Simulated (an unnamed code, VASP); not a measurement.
# AgAsS3 in two plane-wave programs

One calculation is typed for both programs; each brings its own data sets. How far apart do they land? The cell is taken from a series of runs on this material, whose earlier steps may have relaxed, scaled, displaced or heated it; both programs get it as it stands.

Calculated with the unnamed code; plane waves, with VASP 6.6.1 beside it; PBEsol.

## Step 1: The structure

The structure is cubic, space group Pm-3m (No. 221). The conventional cell has a = 4.767 Å, b = 4.767 Å, c = 4.767 Å, α = 90.00°, β = 90.00°, γ = 90.00°. Nearest to Ag lie 12 S at 3.37 Å. As has 6 S at 2.38 Å nearest. S has 2 As at 2.38 Å nearest. Farther neighbours and most contacts between anions are not listed.

As a file:

```xyz
5
Lattice="4.7670 0.0000 0.0000 0.0000 4.7670 0.0000 0.0000 0.0000 4.7670" Properties=species:S:1:pos:R:3 pbc="T T T"
Ag    0.0000    0.0000    0.0000
As    2.3835    2.3835    2.3835
S     0.0000    2.3835    2.3835
S     2.3835    0.0000    2.3835
S     2.3835    2.3835    0.0000
```

## Step 2: VASP: relaxation of cell and atoms, PBEsol

The relaxed volume is the usual yardstick between codes: in a stiff, nearly cubic crystal its relative difference is about their pressure difference at one cell divided by the bulk modulus.

Lines of VASP's logs that name or quote its potential files are left out.

Contents of INCAR:

```
SYSTEM = AgAsS3
ALGO = Normal ; EDIFF = 1E-6
EDIFFG = -0.015 ; ENCUT = 600
GGA = PS ; IBRION = 2
ISIF = 3 ; ISMEAR = -1
LASPH = .True. ; LCHARG = .False.
LREAL = .False. ; LWAVE = .False.
NELM = 100 ; NSW = 90
PREC = Accurate ; SIGMA = 0.05
```

Contents of POSCAR:

```
AgAsS3
1.0
    4.7670000000      0.0000000000      0.0000000000
    0.0000000000      4.7670000000      0.0000000000
    0.0000000000      0.0000000000      4.7670000000
Ag As S
1 1 3
Direct
    0.0000000000      0.0000000000      0.0000000000
    0.5000000000      0.5000000000      0.5000000000
    0.0000000000      0.5000000000      0.5000000000
    0.5000000000      0.0000000000      0.5000000000
    0.5000000000      0.5000000000      0.0000000000
```

Contents of KPOINTS:

```
k-points
0
Gamma
  6 6 6
  0 0 0
```

The projector-augmented-wave data sets are Ag, As and S (PBE family, release 64).

The run is started by

```console
> mpirun -np 1 vasp_std > vasp.out
```

Numbers of over 12 decimals in the logs are rounded to 6 here.

What it wrote:

```text
[banner, memory and clock lines left out]
POSCAR found type information on POSCAR AgAsS
 POSCAR found :  3 types and       5 ions
|                                                                             |
|                                                                             |
|     You enforced a specific xc type in the INCAR file but a different       |
|     [... a line on the potential file left out ...]
|     I HOPE YOU KNOW WHAT YOU ARE DOING!                                     |
|                                                                             |

 LDA part: xc-table for (Slater+PW92), standard interpolation
 POSCAR, INCAR and KPOINTS ok, starting setup
 FFT: planning ... GRIDC
 FFT: planning ... GRID_SOFT
 FFT: planning ... GRID
 WAVECAR not read
 entering main loop
N       E                     dE             d eps       ncg     rms          rms(c)
DAV:   1     0.208445257420E+03    0.20845E+03   -0.16476E+04   848   0.158E+03
DAV:   2    -0.388028035587E+01   -0.21233E+03   -0.20383E+03  1058   0.275E+02
DAV:   3    -0.190072475468E+02   -0.15127E+02   -0.14532E+02   953   0.734E+01
DAV:   4    -0.193444178586E+02   -0.33717E+00   -0.33522E+00  1023   0.122E+01
DAV:   5    -0.193515911074E+02   -0.71732E-02   -0.71720E-02  1014   0.181E+00    0.107E+01
DAV:   6    -0.187006736459E+02    0.65092E+00   -0.21893E+00   888   0.160E+01    0.824E+00
DAV:   7    -0.187041882429E+02   -0.35146E-02   -0.52144E-01   933   0.550E+00    0.350E+00
DAV:   8    -0.186975845160E+02    0.66037E-02   -0.28788E-02   935   0.114E+00    0.105E+00
DAV:   9    -0.186970257642E+02    0.55875E-03   -0.25737E-03   956   0.465E-01    0.145E-01
DAV:  10    -0.186970635468E+02   -0.37783E-04   -0.49896E-04   991   0.158E-01    0.549E-02
DAV:  11    -0.186970944147E+02   -0.30868E-04   -0.61894E-05   955   0.646E-02    0.935E-03
DAV:  12    -0.186970934059E+02    0.10089E-05   -0.64872E-06   933   0.229E-02    0.597E-03
DAV:  13    -0.186970936750E+02   -0.26916E-06   -0.76308E-07   520   0.754E-03
   1 F= -.18697094E+02 E0= -.18685667E+02  d E =-.186971E+02
       N       E                     dE             d eps       ncg     rms          rms(c)
DAV:   1    -0.197033085230E+02   -0.10062E+01   -0.18672E+01   885   0.355E+01    0.685E+00
DAV:   2    -0.188645742862E+02    0.83873E+00   -0.37864E+00   845   0.207E+01    0.253E+00
DAV:   3    -0.187811665824E+02    0.83408E-01   -0.19815E-01   885   0.408E+00    0.929E-01
DAV:   4    -0.187632248375E+02    0.17942E-01   -0.77018E-02   900   0.159E+00    0.452E-01
DAV:   5    -0.187627753528E+02    0.44948E-03   -0.40481E-03   948   0.637E-01    0.332E-01
DAV:   6    -0.187627055207E+02    0.69832E-04   -0.76135E-04   880   0.185E-01    0.350E-02
DAV:   7    -0.187626815490E+02    0.23972E-04   -0.71831E-05   958   0.690E-02    0.245E-02
DAV:   8    -0.187626844260E+02   -0.28770E-05   -0.92002E-06   897   0.193E-02    0.105E-02
DAV:   9    -0.187626853281E+02   -0.90207E-06   -0.10244E-06   490   0.788E-03
   2 F= -.18762685E+02 E0= -.18750861E+02  d E =-.655917E-01
       N       E                     dE             d eps       ncg     rms          rms(c)
DAV:   1    -0.187703941829E+02   -0.77098E-02   -0.14628E-01   885   0.319E+00    0.604E-01
DAV:   2    -0.187640896973E+02    0.63045E-02   -0.20826E-02   855   0.153E+00    0.218E-01
DAV:   3    -0.187635057666E+02    0.58393E-03   -0.18153E-03   925   0.236E-01    0.116E-01
DAV:   4    -0.187633956626E+02    0.11010E-03   -0.24969E-04   908   0.127E-01    0.344E-02
DAV:   5    -0.187633857480E+02    0.99146E-05   -0.57108E-05   900   0.769E-02    0.239E-02
DAV:   6    -0.187633822638E+02    0.34842E-05   -0.70624E-06   885   0.211E-02    0.226E-03
DAV:   7    -0.187633823529E+02   -0.89123E-07   -0.32919E-07   465   0.366E-03
   3 F= -.18763382E+02 E0= -.18751597E+02  d E =-.662887E-01
[... lines that VASP prints between these steps are left out, but for these:]
 reached required accuracy - stopping structural energy minimisation
```

OUTCAR, selected parts (step 2):

```text
 ion  position               nearest neighbor table
   1  0.000  0.000  0.000-
   2  0.500  0.500  0.500-   3 2.38   4 2.38   5 2.38   5 2.38   4 2.38   3 2.38
   3  0.000  0.500  0.500-   2 2.38   2 2.38
   4  0.500  0.000  0.500-   2 2.38   2 2.38
   5  0.500  0.500  0.000-   2 2.38   2 2.38

----------------------------------------------------------------------------------------

  volume of cell :     108.3267

  direct lattice vectors                    reciprocal lattice vectors
     4.767000000  0.000000000  0.000000000     0.209775540  0.000000000  0.000000000
     0.000000000  4.767000000  0.000000000     0.000000000  0.209775540  0.000000000
     0.000000000  0.000000000  4.767000000     0.000000000  0.000000000  0.209775540

 Following reciprocal coordinates:
            Coordinates               Weight
  0.000000  0.000000  0.000000      1.000000
  0.166667  0.000000  0.000000      6.000000
  0.333333  0.000000  0.000000      6.000000
  0.500000  0.000000  0.000000      3.000000
  0.166667  0.166667  0.000000     12.000000
  0.333333  0.166667  0.000000     24.000000
  0.500000  0.166667  0.000000     12.000000
  0.333333  0.333333  0.000000     12.000000
  0.500000  0.333333  0.000000     12.000000
  0.500000  0.500000  0.000000      3.000000
  0.166667  0.166667  0.166667      8.000000
  0.333333  0.166667  0.166667     24.000000
  0.500000  0.166667  0.166667     12.000000
  0.333333  0.333333  0.166667     24.000000
  0.500000  0.333333  0.166667     24.000000
  0.500000  0.500000  0.166667      6.000000
  0.333333  0.333333  0.333333      8.000000
  0.500000  0.333333  0.333333     12.000000
  0.500000  0.500000  0.333333      6.000000
  0.500000  0.500000  0.500000      1.000000
[...]
11       1.7971      2.00000
     12       1.7971      2.00000
     13       2.2864      2.00000
     14       2.7897      2.00000
     15       2.7897      2.00000
     16       3.8111      1.99999
     17       3.9617      1.99986
     18       3.9617      1.99986
     19       6.9835      0.00000
     20       9.8666      0.00000
     21      10.5120      0.00000

 k-point    12 :       0.3333    0.1667    0.1667
  band No.  band energies     occupation
      1     -10.7560      2.00000
      2      -8.0106      2.00000
      3      -7.4071      2.00000
      4      -5.0992      2.00000
      5      -1.3250      2.00000
      6      -0.7767      2.00000
      7       0.7525      2.00000
      8       1.1602      2.00000
      9       1.3355      2.00000
     10       1.7353      2.00000
     11       1.8360      2.00000
     12       1.9115      2.00000
     13       2.3612      2.00000
     14       2.4159      2.00000
     15       2.9499      2.00000
     16       3.9008      1.99996
     17       3.9872      1.99976
     18       4.1602      1.99246
     19       7.3225      0.00000
     20       8.3430      0.00000
     21       9.6198      0.00000

 k-point    13 :       0.5000    0.1667    0.1667
  band No.  band energies     occupation
      1     -10.5618      2.00000
      2      -8.3595      2.00000
      3      -7.3936      2.00000
      4      -5.2033      2.00000
      5      -1.2609      2.00000
      6      -0.6429      2.00000
      7       0.7248      2.00000
      8       1.0264      2.00000
      9       1.5050      2.00000
     10       1.6864      2.00000
     11       1.7528      2.00000
     12       1.8561      2.00000
     13       2.2143      2.00000
     14       3.0332      2.00000
     15       3.3809      2.00000
     16       4.1021      1.99763
     17       4.1723      1.99040
     18       4.5054      0.41883
     19       5.5901      0.00000
     20       8.0175      0.00000
     21       9.9618      0.00000

 k-point    14 :       0.3333    0.3333    0.1667
  band No.  band energies     occupation
      1     -10.4361      2.00000
      2      -8.0522      2.00000
      3      -7.8333      2.00000
      4      -5.7018      2.00000
      5      -0.9853      2.00000
      6       0.4230      2.00000
      7       0.6300      2.00000
      8       1.0245      2.00000
      9       1.2196      2.00000
     10       1.6973      2.00000
     11       1.8246      2.00000
     12       1.9727      2.00000
     13       2.4045      2.00000
     14       2.4457      2.00000
     15       2.9199      2.00000
     16       4.0086      1.99964
     17       4.1852      1.98757
     18       4.5512      0.19181
     19       7.1201      0.00000
     20       7.6846      0.00000
     21       8.6897      0.00000

------------------------ aborting loop because EDIFF is reached ----------------------------------------

  FORCE on cell =-STRESS in cart. coord.  units (eV):
  Direction    XX          YY          ZZ          XY          YZ          ZX
  --------------------------------------------------------------------------------------
  augment    37.32874    37.32874    37.32874    -0.00000    -0.00000     0.00000
  -------------------------------------------------------------------------------------
  Total        0.0039987      0.0039987      0.0039987     -0.0000000     -0.0000000      0.0000000
  in kB        0.0627186      0.0627186      0.0627186     -0.0000000     -0.0000000      0.0000000
  external PRESSURE =       0.0627186 kB  Pullay stress =       0.0000000 kB

 VOLUME and BASIS-vectors are now :
 -----------------------------------------------------------------------------
  energy-cutoff  :      600.00
  volume of cell :      102.15
      direct lattice vectors                 reciprocal lattice vectors
     4.674594040  0.000000000 -0.000000000     0.213922320  0.000000000 -0.000000000
    -0.000000000  4.674594040 -0.000000000    -0.000000000  0.213922320 -0.000000000
     0.000000000  0.000000000  4.674594040     0.000000000  0.000000000  0.213922320

 POSITION                                       TOTAL-FORCE (eV/Angst)
 -----------------------------------------------------------------------------------
      0.00000      0.00000      0.00000        -0.000000     -0.000000      0.000000
      2.33730      2.33730      2.33730         0.000000     -0.000000      0.000000
      0.00000      2.33730      2.33730         0.000000      0.000000      0.000000
      2.33730      0.00000      2.33730         0.000000      0.000000      0.000000
      2.33730      2.33730     -0.00000        -0.000000     -0.000000     -0.000000
 -----------------------------------------------------------------------------------
    total drift:                                0.000000     -0.000000     -0.000000

  FREE ENERGIE OF THE ION-ELECTRON SYSTEM (eV)
  ---------------------------------------------------
  free  energy   TOTEN  =       -18.7633823529 eV

  energy  without entropy=      -18.7398112087  energy(sigma->0) =      -18.75159678

 reached required accuracy - stopping structural energy minimisation

[... 6 further parts left out ...]
```

[end of part 1 of 2]

[Lines on the potential files, build, host, timing and source positions are cut from VASP's logs without a mark.]

[Logs are printed without paths, hosts, clocks, repeated set-up lines and the standing remarks that a program may print on its own settings, such as how far it seeks lower states.]

[Hosts, paths, dates, database ids (printed as entryN), source tags and the programs' standing remarks are cut or masked in the printed files.]

[VASP runs that did not converge can be left out without a line of their own.]
